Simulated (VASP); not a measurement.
Computed with PBE GGA with D3 dispersion (zero damping), VASP's PBE PAW potentials (set 64) (plane waves; VASP).

VASP ran on this input.

### KPOINTS
```
Automatic mesh
0
Gamma
9 9 9
0 0 0
```

File POSCAR:
```
GaSb
1
    0.0000000000     3.0867915311     3.0867915311
    3.0867915311     0.0000000000     3.0867915311
    3.0867915311     3.0867915311     0.0000000000
Ga Sb
1 1
Direct
  0.0000000000   0.0000000000   0.0000000000
  0.2500000000   0.2500000000   0.2500000000
```

### INCAR
```
LCHARG = .FALSE.
LMAXMIX = 4
NELM = 100   ! most electronic steps
EDIFFG = -0.01   ! ionic stop
LWAVE = .FALSE.
NSW = 60   ! most ionic steps
SIGMA = 0.1
SYSTEM = GaSb
PREC = Accurate
ALGO = Normal   ! blocked Davidson
LASPH = .TRUE.
ENCUT = 520   ! plane-wave cut-off (eV)
ISMEAR = 1   ! Methfessel-Paxton
EDIFF = 1E-6   ! SCF stop (eV)
IVDW = 11
IBRION = 2
LREAL = .FALSE.   ! projection in real space or not
GGA = PE   ! PBE
ISIF = 3
```

POTCAR, in this order: Ga_d Sb (PBE.64 set). Program: vasp_std.

The run wrote:

File OUTCAR:
```
 ion  position               nearest neighbor table
   1  0.000  0.000  0.000-   2 2.67   2 2.67   2 2.67   2 2.67
   2  0.250  0.250  0.250-   1 2.67   1 2.67   1 2.67   1 2.67
  LATTYP: Found a face centered cubic cell.
 ALAT       =     6.1735830622
 Subroutine PRICEL returns:
 Original cell was already a primitive cell.
 Subroutine GETGRP returns: Found 24 space group operations
The static configuration has the point symmetry T_d .
The dynamic configuration has the point symmetry T_d .
 Subroutine INISYM returns: Found 24 space group operations
 Subroutine IBZKPT returns following result:
 Found     35 irreducible k-points:

 Following reciprocal coordinates:
            Coordinates               Weight
  0.000000  0.000000  0.000000      1.000000
  0.111111  0.000000  0.000000      8.000000
  0.222222  0.000000  0.000000      8.000000
  0.333333  0.000000  0.000000      8.000000
  0.444444  0.000000  0.000000      8.000000
  0.111111  0.111111  0.000000      6.000000
  0.222222  0.111111  0.000000     24.000000
  0.333333  0.111111  0.000000     24.000000
  0.444444  0.111111  0.000000     24.000000
 -0.444444  0.111111  0.000000     24.000000
 -0.333333  0.111111  0.000000     24.000000
 -0.222222  0.111111  0.000000     24.000000
 -0.111111  0.111111  0.000000     12.000000
  0.222222  0.222222  0.000000      6.000000
  0.333333  0.222222  0.000000     24.000000
  0.444444  0.222222  0.000000     24.000000
 -0.444444  0.222222  0.000000     24.000000
 -0.333333  0.222222  0.000000     24.000000
 -0.222222  0.222222  0.000000     12.000000
  0.333333  0.333333  0.000000      6.000000
  0.444444  0.333333  0.000000     24.000000
 -0.444444  0.333333  0.000000     24.000000
 -0.333333  0.333333  0.000000     12.000000
  0.444444  0.444444  0.000000      6.000000
 -0.444444  0.444444  0.000000     12.000000
  0.333333  0.222222  0.111111     24.000000
  0.444444  0.222222  0.111111     48.000000
 -0.444444  0.222222  0.111111     48.000000
  0.444444  0.333333  0.111111     24.000000
 -0.444444  0.333333  0.111111     48.000000
 -0.333333  0.333333  0.111111     48.000000
 -0.222222  0.333333  0.111111     24.000000
 -0.444444  0.444444  0.111111     24.000000
 -0.333333  0.444444  0.111111     24.000000
 -0.333333  0.444444  0.222222     24.000000
   k-points           NKPTS =     35   k-points in BZ     NKDIM =     35   number of bands    NBANDS=     13
   number of dos      NEDOS =    301   number of ions     NIONS =      2
   total plane-waves  NPLWV =  32768
   dimension x,y,z NGX =    32 NGY =   32 NGZ =   32
   dimension x,y,z NGXF=    64 NGYF=   64 NGZF=   64
   ions per type =               1   1
   PREC   = accura    normal or accurate (medium, high low for compatibility)
   ISTART =      0    job   : 0-new  1-cont  2-samecut
   ICHARG =      2    charge: 1-file 2-atom 10-const
   ISPIN  =      1    spin polarized calculation?
   LNONCOLLINEAR =      F non collinear calculations
   LSORBIT =      F    spin-orbit coupling
   INIWAV =      1    electr: 0-lowe 1-rand  2-diag
   ENCUT  =  520.0 eV  38.22 Ry    6.18 a.u.   8.12  8.12  8.12*2*pi/ulx,y,z
   NELM   =    100;   NELMIN=  2; NELMDL= -5     # of ELM steps
   EDIFF  = 0.1E-05   stopping-criterion for ELM
   LREAL  =      F    real-space projection
   NLSPLINE    = F    spline interpolate recip. space projectors
   LMAXMIX     =    4 max onsite mixed and CHGCAR
   VOSKOWN=      0    Vosko Wilk Nusair interpolation
   EDIFFG = -.1E-01   stopping-criterion for IOM
   NSW    =     60    number of steps for IOM
   NBLOCK =      1;   KBLOCK =     60    inner block; outer block
   IBRION =      2    ionic relax: 0-MD 1-quasi-New 2-CG
...
```

### OSZICAR
```
       N       E                     dE             d eps       ncg     rms          rms(c)
DAV:   1     0.770418332342E+02    0.77042E+02   -0.88654E+03   918   0.167E+03
DAV:   2    -0.159186643523E+01   -0.78634E+02   -0.75997E+02   985   0.310E+02
DAV:   3    -0.731093178892E+01   -0.57191E+01   -0.56835E+01  1135   0.716E+01
DAV:   4    -0.741363106781E+01   -0.10270E+00   -0.10266E+00  1026   0.109E+01
DAV:   5    -0.741663068527E+01   -0.29996E-02   -0.29995E-02  1179   0.165E+00    0.309E+00
DAV:   6    -0.737607925298E+01    0.40551E-01   -0.71286E-02  1282   0.469E+00    0.185E+00
DAV:   7    -0.736461385931E+01    0.11465E-01   -0.41252E-02  1060   0.190E+00    0.340E-01
DAV:   8    -0.736554198310E+01   -0.92812E-03   -0.47785E-03  1112   0.962E-01    0.715E-02
DAV:   9    -0.736601167872E+01   -0.46970E-03   -0.69464E-04  1026   0.237E-01    0.325E-02
DAV:  10    -0.736606568614E+01   -0.54007E-04   -0.64575E-05  1090   0.552E-02    0.100E-02
DAV:  11    -0.736608190125E+01   -0.16215E-04   -0.27423E-05   975   0.476E-02    0.379E-03
DAV:  12    -0.736608305080E+01   -0.11495E-05   -0.17747E-06   992   0.108E-02    0.115E-03
DAV:  13    -0.736608284752E+01    0.20328E-06   -0.73419E-08   495   0.216E-03
   1 F= -.78070482E+01 E0= -.78070392E+01  d E =-.780705E+01
```

**OUTCAR**
```
------------------------ aborting loop because EDIFF is reached ----------------------------------------
 Edisp (eV)   -0.44097
  FORCE on cell =-STRESS in cart. coord.  units (eV):
  Direction    XX          YY          ZZ          XY          YZ          ZX
  --------------------------------------------------------------------------------------
  Total      -0.01429    -0.01429    -0.01429     0.00000     0.00000     0.00000
  in kB      -0.38935    -0.38935    -0.38935     0.00000     0.00000     0.00000
  external pressure =       -0.39 kB  Pullay stress =        0.00 kB
  volume of cell :       58.82
      direct lattice vectors                 reciprocal lattice vectors
     0.000000000  3.086791531  3.086791531    -0.161980488  0.161980488  0.161980488
     3.086791531  0.000000000  3.086791531     0.161980488 -0.161980488  0.161980488
     3.086791531  3.086791531  0.000000000     0.161980488  0.161980488 -0.161980488
  FREE ENERGIE OF THE ION-ELECTRON SYSTEM (eV)
  ---------------------------------------------------
  free  energy   TOTEN  =        -7.8070481835 eV

  energy  without entropy=       -7.8070211527  energy(sigma->0) =       -7.80703917

 reached required accuracy - stopping structural energy minimisation
```
(Selected blocks of OUTCAR.)

The compound is GaSb in the zinc blende structure. It was relaxed first. The start is the result of an earlier pass.
